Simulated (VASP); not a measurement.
Here is the system:

```
Se
1.0
    1.63505    -2.83198     0.00000
    1.63505     2.83198     0.00000
    0.00000     0.00000     5.32467
Se
3
Direct
  0.00000   0.33394   0.66667
  0.66606   0.66606   0.00000
  0.33394   0.00000   0.33333
```

Method: LDA (Ceperley-Alder, Perdew-Zunger), VASP's LDA PAW potentials (set 64) (plane waves; VASP). Run with 500 eV cut-off, 11×11×6 Γ-centred mesh, first-order Methfessel-Paxton smearing of 0.10 eV, potentials Se.

Energy and stress use the plane-wave basis of the starting cell.

### Question
The ions, cell shape and volume at an external pressure of 45.0 GPa are relaxed. What does this cell relax into?

### Answer

```
Se
1.0
    1.54398    -2.67424     0.00000
    1.54398     2.67424     0.00000
    0.00000     0.00000     5.48123
Se
3
Direct
  0.00000   0.33357   0.66667
  0.66643   0.66643   0.00000
  0.33357   0.00000   0.33333
```
Space group R-3m (166), at a tolerance of 0.03 Å.

### Question
How do energy and volume change from the first to the last step?

### Answer
The energy (σ→0) changes by +310.0 meV/atom and the volume by -8.2 %, in 12 ionic steps.

| step | E(σ→0) (eV) | max force (eV/Å) | pressure (GPa) | volume (Å³) |
|---|---|---|---|---|
| 1 | -11.0818 | 0.003 | 30.00 | 49.31 |
| 2 | -7.2752 | 0.011 | 101.69 | 39.13 |
| 3 | -10.4059 | 0.006 | 44.05 | 46.36 |
| 4 | -10.3645 | 0.006 | 44.86 | 46.21 |
| 5 | -10.3475 | 0.006 | 45.20 | 46.15 |
| 6 | -10.3028 | 0.007 | 45.05 | 45.93 |
| 7 | -10.2032 | 0.004 | 45.10 | 45.47 |
| 8 | -9.8550 | 0.000 | 47.16 | 44.40 |
| 9 | -10.1425 | 0.003 | 45.54 | 45.23 |
| 10 | -10.1224 | 0.003 | 45.62 | 45.16 |
| 11 | -10.2678 | 0.002 | 42.55 | 45.69 |
| 12 | -10.1517 | 0.003 | 45.00 | 45.26 |

The starting cell comes from squeezing trigonal selenium (P3₁21) and is already almost rhombohedral (R-3m), with its chains merged. Other high-pressure phases of selenium weren't compared, so this needn't be the stable one. This run relaxes it under an external pressure of 45 GPa. Symmetry was kept, so distortions that lower it aren't found.
